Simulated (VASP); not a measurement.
Method: PBEsol GGA, VASP's PBE PAW potentials (set 64) (plane waves; VASP).

VASP input:

### INCAR
```
! general
SYSTEM   =  CdS
PREC     =  Accurate
ENCUT    =  480
LREAL    =  .FALSE.
LASPH    =  .TRUE.

! electronic loop
EDIFF    =  1E-7
NELM     =  100
ALGO     =  Normal
LMAXMIX  =  4

! smearing
ISMEAR   =  0
SIGMA    =  0.05

! functional
GGA      =  PS

! ions
ISIF     =  2

! output
LWAVE    =  .FALSE.
LCHARG   =  .FALSE.
```

POSCAR:
```
CdS
1
    2.0629527340    -3.5731387789     0.0000000000
    2.0629527340     3.5731387789    -0.0000000000
   -0.0000000000    -0.0000000000     6.7034207650
Cd S
2 2
Direct
  0.6666670000   0.3333330000   0.5000177328
  0.3333330000   0.6666670000   0.0000177328
  0.6666670000   0.3333330000   0.8620645105
  0.3333330000   0.6666670000   0.3769822672
```

File KPOINTS:
```
Automatic mesh
0
Gamma
6 6 4
0 0 0
```

POTCAR, in this order: Cd S (PBE.64 set). Program: vasp_std.

Q: Predict the energy per atom (σ→0), largest force, band gap (on the k-mesh).

A: 
```
Quantity                          Result
------------------------  --------------
energy per atom (σ→0)     -3.397 eV/atom
band gap (on the k-mesh)         1.08 eV
largest force                 0.891 eV/Å
```

**OSZICAR**
```
...
DAV:   9    -0.135877375415E+02    0.20261E-02   -0.23129E-02  1308   0.206E+00    0.160E-01
DAV:  10    -0.135876884794E+02    0.49062E-04   -0.13194E-03  1276   0.403E-01    0.806E-02
DAV:  11    -0.135877105412E+02   -0.22062E-04   -0.99965E-05  1248   0.720E-02    0.714E-02
DAV:  12    -0.135877732920E+02   -0.62751E-04   -0.72976E-05  1164   0.729E-02    0.465E-02
DAV:  13    -0.135877786282E+02   -0.53362E-05   -0.38102E-05  1208   0.360E-02    0.184E-02
DAV:  14    -0.135877786446E+02   -0.16413E-07   -0.15615E-06  1238   0.887E-03    0.913E-03
DAV:  15    -0.135877785902E+02    0.54408E-07   -0.76525E-07  1200   0.583E-03
   1 F= -.13587779E+02 E0= -.13587779E+02  d E =-.406753E-16
```

The compound is CdS in the wurtzite structure. This cell was strained or had an atom moved on purpose.
